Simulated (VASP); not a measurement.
# LuPt3 (P1) in VASP: single point with r2SCAN

Aim: the single point of LuPt3 with r2SCAN.

All numbers are computed with VASP 6.6.1; they aren't measurements. Logs are shortened: lines on timing, memory, paths and dates and some standing lists are left out, and cuts for length are marked.

### Step 1. Starting point

The typed cell holds 4 atoms: a = 4.038 Å, b = 4.172 Å, c = 4.104 Å, α = 85.20°, β = 91.70°, γ = 90.86°.

The cell was built by a generator and needn't be a form met in nature.

### Step 2. Single point, r2SCAN

Contents of POSCAR:

```
LuPt3
1.0
    4.0375167400     -0.0294095900     -0.0598652200
   -0.0294095900      4.1680516800      0.1729256300
   -0.0598652200      0.1729256300      4.1003132800
Pt Lu
3 1
Direct
    0.0061980000      0.4613580000      0.4781820000
    0.5284880000      0.0389490000      0.4572160000
    0.5184760000      0.5182930000      0.9981260000
    0.9950700000      0.0016530000      0.9404860000
```

Contents of INCAR.step1:

```
SYSTEM = LuPt3
PREC = Accurate
ENCUT = 520
ISMEAR = -1
SIGMA = 0.1
LREAL = .FALSE.
LASPH = .TRUE.
NELM = 100
NBANDS = 36
GGA = PE
ALGO = Normal
EDIFF = 1E-4
LWAVE = .TRUE.
LCHARG = .FALSE.
```

Contents of INCAR.step2:

```
SYSTEM = LuPt3
PREC = Accurate
ENCUT = 520
EDIFF = 1E-6
ISMEAR = -1
SIGMA = 0.1
LREAL = .FALSE.
LASPH = .TRUE.
NELM = 100
ALGO = Normal
ISIF = 2
LWAVE = .FALSE.
LCHARG = .FALSE.
METAGGA = R2SCAN
LMIXTAU = .TRUE.
NBANDS = 36
ISTART = 1
```

Contents of KPOINTS:

```
Automatic mesh
0
Gamma
  5 4 5
  0 0.5 0
```

Potentials or basis: VASP PAW PBE potentials, release 64 (Pt, Lu).

On the command line:

```bash
> cat potpaw_PBE.64/Pt/POTCAR potpaw_PBE.64/Lu/POTCAR > POTCAR
> cp INCAR.step1 INCAR
> mpirun -np 1 vasp_std > vasp.out
> cp INCAR.step2 INCAR
> mpirun -np 1 vasp_std > vasp.out
```

OUTCAR:

```text
SYSTEM = LuPt3
   PREC = Accurate
   ENCUT = 520
   EDIFF = 1E-6
   ISMEAR = -1
   LREAL = .FALSE.
   LASPH = .TRUE.
   NELM = 100
   ISIF = 2
   METAGGA = R2SCAN
   ISTART = 1

 ion  position               nearest neighbor table
   1  0.006  0.461  0.478-   4 2.58   2 2.60   3 2.74   2 2.78   3 2.89   3 2.95   3 2.97   4 3.02
                             4 3.04   4 3.07   2 3.10   2 3.18
   2  0.528  0.039  0.457-   1 2.60   3 2.63   4 2.69   1 2.78   4 2.89   4 2.96   3 2.97   4 2.99
                             3 2.99   1 3.10   3 3.11   1 3.18
   3  0.518  0.518  0.998-   2 2.63   1 2.74   4 2.77   1 2.89   4 2.93   4 2.94   1 2.95   1 2.97
                             2 2.97   2 2.99   4 3.01   2 3.11
   4  0.995  0.002  0.940-   1 2.58   2 2.69   3 2.77   2 2.89   3 2.93   3 2.94   2 2.96   2 2.99
                             3 3.01   1 3.02   1 3.04   1 3.07

  LATTYP: Found a triclinic cell.
 ALAT       =     4.1043947315
 B/A-ratio  =     1.0164083323
 C/A-ratio  =     0.9838399802
 COS(alpha) =     0.0149399285
 COS(beta)  =     0.0297009713
 COS(gamma) =     0.0836078370

  Lattice vectors:

 A1 = (  -0.0598652200,   0.1729256300,   4.1003132800)
 A2 = (  -0.0294095900,   4.1680516800,   0.1729256300)
 A3 = (  -4.0375167400,   0.0294095900,   0.0598652200)

Analysis of symmetry for initial positions (statically):
=====================================================================
 Subroutine PRICEL returns:
 Original cell was already a primitive cell.

 Routine SETGRP: Setting up the symmetry group for a
 triclinic supercell.

 Subroutine GETGRP returns: Found  1 space group operations
 (whereof  1 operations were pure point group operations)
 out of a pool of  2 trial point group operations.

The static configuration has the point symmetry C_1 .

Analysis of symmetry for dynamics (positions and initial velocities):
=====================================================================
 Subroutine PRICEL returns:
 Original cell was already a primitive cell.

 Routine SETGRP: Setting up the symmetry group for a
 triclinic supercell.

 Subroutine GETGRP returns: Found  1 space group operations
 (whereof  1 operations were pure point group operations)
 out of a pool of  2 trial point group operations.

The dynamic configuration has the point symmetry C_1 .

 Subroutine INISYM returns: Found  1 space group operations
 (whereof  1 operations are pure point group operations),
 and found     1 'primitive' translations

----------------------------------------------------------------------------------------

                                     Primitive cell

  volume of cell :      68.8638

  direct lattice vectors                    reciprocal lattice vectors
     4.037516740 -0.029409590 -0.059865220     0.247741282  0.001600787  0.003549551
    -0.029409590  4.168051680  0.172925630     0.001600787  0.240351122 -0.010113139
    -0.059865220  0.172925630  4.100313280     0.003549551 -0.010113139  0.244362137

  length of vectors
     4.038067631  4.171741004  4.104394732     0.247771880  0.240569117  0.244597075

  position of ions in fractional coordinates (direct lattice)
     0.006198000  0.461358000  0.478182000
     0.528488000  0.038949000  0.457216000
     0.518476000  0.518293000  0.998126000
     0.995070000  0.001653000  0.940486000

  ion indices of the primitive-cell ions
   primitive index   ion index
                 1           1
                 2           2
                 3           3
                 4           4

----------------------------------------------------------------------------------------

 KPOINTS: Automatic mesh

Automatic generation of k-mesh.
 Grid dimensions read from file:
 generate k-points for:    5    4    5

 Generating k-lattice:

  Cartesian coordinates                     Fractional coordinates (reciprocal lattice)
     0.049548256  0.000320157  0.000709910     0.200000000 -0.000000000  0.000000000
     0.000400197  0.060087781 -0.002528285    -0.000000000  0.250000000  0.000000000
     0.000709910 -0.002022628  0.048872427     0.000000000  0.000000000  0.200000000

  Length of vectors
     0.049554376  0.060142279  0.048919415

  Shift w.r.t. Gamma in fractional coordinates (k-lattice)
     0.000000000  0.500000000  0.000000000

 Subroutine IBZKPT returns following result:
 ===========================================

 Found     50 irreducible k-points:

 Following reciprocal coordinates:
            Coordinates               Weight
  0.000000  0.125000  0.000000      2.000000
  0.200000  0.125000  0.000000      2.000000
  0.400000  0.125000 -0.000000      2.000000
 -0.400000  0.125000  0.000000      2.000000
 -0.200000  0.125000  0.000000      2.000000
 -0.000000  0.375000  0.000000      2.000000
[... 16 lines left out ...]
  0.400000 -0.375000  0.200000      2.000000
 -0.400000 -0.375000  0.200000      2.000000
 [... further k-points ...]
   k-points           NKPTS =     50   k-points in BZ     NKDIM =     50   number of bands    NBANDS=     36
   number of dos      NEDOS =    301   number of ions     NIONS =      4
   total plane-waves  NPLWV =  30720
   dimension x,y,z NGX =    30 NGY =   32 NGZ =   32
   dimension x,y,z NGXF=    60 NGYF=   64 NGZF=   64
   ions per type =               3   1
   NGX,Y,Z   is equivalent  to a cutoff of  12.35, 12.75, 12.96 a.u.
   NGXF,Y,Z  is equivalent  to a cutoff of  24.70, 25.50, 25.92 a.u.
 SYSTEM =  LuPt3
   PREC   = accura    normal or accurate (medium, high low for compatibility)
   ISTART =      1    job   : 0-new  1-cont  2-samecut
   ICHARG =      0    charge: 1-file 2-atom 10-const
   ISPIN  =      1    spin polarized calculation?
   LNONCOLLINEAR =      F non collinear calculations
   LSORBIT =      F    spin-orbit coupling
   LASPH  =      T    aspherical Exc in radial PAW
   ENCUT  =  520.0 eV  38.22 Ry    6.18 a.u.   7.51  7.76  7.63*2*pi/ulx,y,z
   NELM   =    100;   NELMIN=  2; NELMDL=  0     # of ELM steps
   EDIFF  = 0.1E-05   stopping-criterion for ELM
   LREAL  =      F    real-space projection
   EDIFFG = 0.1E-04   stopping-criterion for IOM
   NSW    =      0    number of steps for IOM
   IBRION =     -1    ionic relax: 0-MD 1-quasi-New 2-CG
   NFREE  =      0    steps in history (QN), initial steepest desc. (CG)
   ISIF   =      2    stress and relaxation
   ISYM   =      2    0-nonsym 1-usesym 2-fastsym
   POTIM  = 0.5000    time-step for ionic-motion
   TEBEG  =    0.0;   TEEND  =   0.0 temperature during run
   PSTRESS=    0.0 pullay stress
   NELECT =      55.0000    total number of electrons
   NUPDOWN=      -1.0000    fix difference up-down
   EMIN   =  10.00;   EMAX   =-10.00  energy-range for DOS
   EFERMI =   0.00;   METHOD = LEGACY
   ISMEAR =    -1;   SIGMA  =   0.10  broadening in eV -4-tet -1-fermi 0-gaus
   EFERMI_NEDOS =   21; number of points for ismear=-14 and -15
   IALGO  =     38    algorithm
   IMIX   =      4    mixing-type and parameters
     AMIX     =   0.40;   BMIX     =  1.00
     AMIX_MAG =   1.60;   BMIX_MAG =  1.00
  volume/ion in A,a.u.               =      17.22       116.18
  Fermi-wavevector in a.u.,A,eV,Ry     =   1.518910  2.870323 31.389826  2.307087
  Thomas-Fermi vector in A             =   2.627967
   LORBIT       =      0    0 simple, 1 ext, 2 COOP (PROOUT), +10 PAW based schemes
   METAGGA = R2SCAN    functional components
   LHFCALC =     F    Hartree Fock is set to
   AEXX    =    0.0000 exact exchange contribution
   IVDW    =     0    specifies the selected vdW correction
   LEPSILON=     F    determine dielectric tensor
   LRPA    =     F    only Hartree local field effects (RPA)
 non-spin polarized calculation
  energy-cutoff  :      520.00
  volume of cell :       68.86
 maximum number of plane-waves:      1869
 NGX is ok and might be reduce to    30
   NGX = 15   NGY = 15   NGZ = 15

 number of electron      55.0000002 magnetization

 Free energy of the ion-electron system (eV)
  ---------------------------------------------------
  ext. energy  EPLUGINS =         0.00000000
  ---------------------------------------------------
  free energy    TOTEN  =      -196.29224503 eV

  energy without entropy =     -196.22170619  energy(sigma->0) =     -196.25697561

 E-fermi :   7.7727     XC(G=0): -13.9432

 val. band max:        7.7504738999   @ k =  -0.4000   0.1250   0.2000
 cond. band min:       7.7834299602   @ k =   0.2000   0.1250   0.2000
 fundamental gap:      0.0329560603
 Fermi energy:         7.7727383940

 k-point     1 :       0.0000    0.1250    0.0000
  band No.  band energies     occupation
      1     -49.1424      2.00000
      2     -19.2828      2.00000
      3     -19.2319      2.00000
      4     -19.2112      2.00000
      5      -0.9166      2.00000
      6       1.9209      2.00000
[... 28 lines left out ...]
     35      15.0974      0.00000
     36      16.6832      0.00000

 k-point     2 :       0.2000    0.1250    0.0000
  band No.  band energies     occupation
      1     -49.1418      2.00000
      2     -19.2855      2.00000
      3     -19.2581      2.00000
      4     -19.2189      2.00000
      5      -0.3772      2.00000
      6       2.1386      2.00000
[... 28 lines left out ...]
     35      15.7841      0.00000
     36      16.1453      0.00000

 k-point     3 :       0.4000    0.1250   -0.0000
  band No.  band energies     occupation
      1     -49.1407      2.00000
      2     -19.3077      2.00000
      3     -19.2839      2.00000
      4     -19.2269      2.00000
      5       0.9774      2.00000
      6       2.3150      2.00000
[... 28 lines left out ...]
     35      15.5257      0.00000
     36      16.9576      0.00000

 k-point     4 :      -0.4000    0.1250    0.0000
  band No.  band energies     occupation
      1     -49.1407      2.00000
      2     -19.3089      2.00000
      3     -19.2802      2.00000
      4     -19.2279      2.00000
      5       0.9373      2.00000
      6       2.2990      2.00000
[... 28 lines left out ...]
     35      15.5412      0.00000
     36      16.8676      0.00000

 k-point     5 :      -0.2000    0.1250    0.0000
  band No.  band energies     occupation
      1     -49.1418      2.00000
      2     -19.2879      2.00000
      3     -19.2495      2.00000
      4     -19.2225      2.00000
      5      -0.4055      2.00000
      6       2.0901      2.00000
[... 655 lines left out ...]
 k-point    22 :       0.2000   -0.3750    0.2000
  band No.  band energies     occupation
      1     -49.1404      2.00000
      2     -19.3299      2.00000
      3     -19.2652      2.00000
      4     -19.2360      2.00000
      5       1.2874      2.00000
      6       2.4902      2.00000
[... 28 lines left out ...]
     35      15.7720      0.00000
     36      16.2322      0.00000

 k-point    23 :       0.4000   -0.3750    0.2000
  band No.  band energies     occupation
      1     -49.1399      2.00000
      2     -19.3259      2.00000
      3     -19.2823      2.00000
      4     -19.2427      2.00000
      5       1.7950      2.00000
      6       2.4763      2.00000
[... 28 lines left out ...]
     35      14.9171      0.00000
     36      16.4621      0.00000

 k-point    24 :      -0.4000   -0.3750    0.2000
  band No.  band energies     occupation
      1     -49.1400      2.00000
      2     -19.3205      2.00000
      3     -19.2838      2.00000
      4     -19.2433      2.00000
      5       1.8108      2.00000
      6       2.2981      2.00000
[... 28 lines left out ...]
     35      15.0370      0.00000
     36      16.6476      0.00000

 [... further k-points ...]

------------------------ aborting loop because EDIFF is reached ----------------------------------------

  FORCE on cell =-STRESS in cart. coord.  units (eV):
  Direction    XX          YY          ZZ          XY          YZ          ZX
  --------------------------------------------------------------------------------------
  -------------------------------------------------------------------------------------
  Total        1.0583761      1.3057356      0.8464418      1.7508813     -4.3943814      1.6893669
  in kB       24.6240456     30.3790810     19.6932098     40.7357862   -102.2391281     39.3045981
  external PRESSURE =      24.8987788 kB  Pullay stress =       0.0000000 kB

 VOLUME and BASIS-vectors are now :
 -----------------------------------------------------------------------------
  energy-cutoff  :      520.00
  volume of cell :       68.86
      direct lattice vectors                 reciprocal lattice vectors
     4.037516740 -0.029409590 -0.059865220     0.247741282  0.001600787  0.003549551
    -0.029409590  4.168051680  0.172925630     0.001600787  0.240351122 -0.010113139
    -0.059865220  0.172925630  4.100313280     0.003549551 -0.010113139  0.244362137

 POSITION                                       TOTAL-FORCE (eV/Angst)
 -----------------------------------------------------------------------------------
     -0.01717      2.00547      2.04011         1.102456      2.765476     -0.649284
      2.10526      0.22586      1.84983        -1.477377     -2.279815      0.327320
      2.01836      2.31763      4.15122        -0.705754      0.351819     -1.310308
      3.96126      0.14026      3.79700         1.080675     -0.837480      1.632272
 -----------------------------------------------------------------------------------
    total drift:                               -0.030612     -0.005826      0.014990

  FREE ENERGIE OF THE ION-ELECTRON SYSTEM (eV)
  ---------------------------------------------------
  free  energy   TOTEN  =      -196.2922450347 eV

  energy  without entropy=     -196.2217061923  energy(sigma->0) =     -196.25697561
```

Run time: 4.2 min. Hardware: 1 thread of Intel Xeon Platinum 8488C (Sapphire Rapids), shared host; peak memory 0.26 GiB.

What came out:

* Free energy: -196.2922 eV
* Pressure: 2.5 GPa
* Largest force: 3.047 eV/Å
* Band gap on the k mesh: none (metal or under the smearing width)

Forces on the atoms (eV/Å):
```
Pt   1.102  2.765 -0.649
Pt  -1.477 -2.280  0.327
Pt  -0.706  0.352 -1.310
Lu   1.081 -0.837  1.632
```

Levels at points of the mesh, in eV from the Fermi level:
| k point | band 24 | band 25 | band 26 | band 27 | band 28 | band 29 | band 30 | band 31 | band 32 | band 33 |
| --- | --- | --- | --- | --- | --- | --- | --- | --- | --- | --- |
| (0.00, 0.12, 0.00) | -0.61 | -0.24 | -0.11 | 0.32 | 1.49 | 2.98 | 3.27 | 4.44 | 5.04 | 6.68 |

Caveat: the k mesh is coarse (spacing up to 0.38 Å⁻¹), so the values aren't converged; the PAW data sets were made with another functional, which shifts forces and pressure a little. Spin-orbit coupling is left out, which matters for the levels of Lu, Pt.
